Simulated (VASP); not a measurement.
Input:

```yaml
crystal:
  lattice:
    - [2.13362, -5.94887, 0.00000]
    - [2.13362, 5.94887, 0.00000]
    - [0.00000, 0.00000, 4.24111]
  atoms:
    - { symbol: Sn, position: [0.87414, 0.12586, 0.25000] }
    - { symbol: Sn, position: [0.12586, 0.87414, 0.75000] }
    - { symbol: Se, position: [0.64666, 0.35334, 0.25000] }
    - { symbol: Se, position: [0.35334, 0.64666, 0.75000] }
```

The numbers are results of SCAN meta-GGA, VASP's PBE PAW potentials (set 64) (plane waves; VASP), not measurements. Numerical set-up: 400 eV cut-off, 6×6×6 Γ-centred mesh, tetrahedra with Blöchl corrections, potentials Sn_d Se.

Unless said otherwise, spin-orbit coupling is left out, though it shifts the bands of the heavy elements here.

**Question.** Give the energies of bands 13 to 23 at the high-symmetry points, in eV from the valence-band maximum.

**Answer.** 
| band | Γ | Y | C0 | Z | A0 | T | S | R |
|---|---|---|---|---|---|---|---|---|
| 13 | -6.39 | -7.45 | -8.50 | -7.55 | -6.86 | -8.07 | -8.32 | -6.70 |
| 14 | -5.63 | -5.19 | -7.14 | -7.55 | -6.86 | -8.07 | -7.45 | -6.70 |
| 15 | -5.05 | -3.77 | -3.31 | -3.64 | -5.33 | -2.06 | -2.92 | -5.25 |
| 16 | -3.71 | -3.34 | -2.07 | -3.64 | -5.33 | -2.06 | -2.84 | -5.25 |
| 17 | -3.40 | -2.44 | -2.02 | -1.93 | -3.47 | -1.88 | -2.04 | -4.00 |
| 18 | -2.51 | -2.40 | -1.87 | -1.93 | -3.47 | -1.88 | -1.81 | -4.00 |
| 19 | -1.91 | -1.98 | -1.17 | -0.38 | -2.03 | -1.04 | -0.66 | -1.98 |
| 20 | -0.65 | -0.69 | -0.11 | -0.38 | -2.03 | -1.04 | -0.32 | -1.98 |
| 21 | 3.90 | 0.41 | 1.07 | 1.00 | 2.70 | 1.71 | 1.26 | 2.74 |
| 22 | 4.09 | 3.59 | 1.08 | 1.00 | 2.70 | 1.71 | 1.37 | 2.74 |
| 23 | 4.32 | 4.06 | 1.89 | 1.56 | 5.08 | 2.07 | 1.48 | 5.04 |

The gap is indirect, 0.41 eV, from the valence maximum at (0.50, 0.50, 0.33) to the conduction minimum at Y.

The structure comes from a measured SnSe entry (Cmcm) of the Crystallography Open Database, whose conditions weren't checked. It was relaxed first.
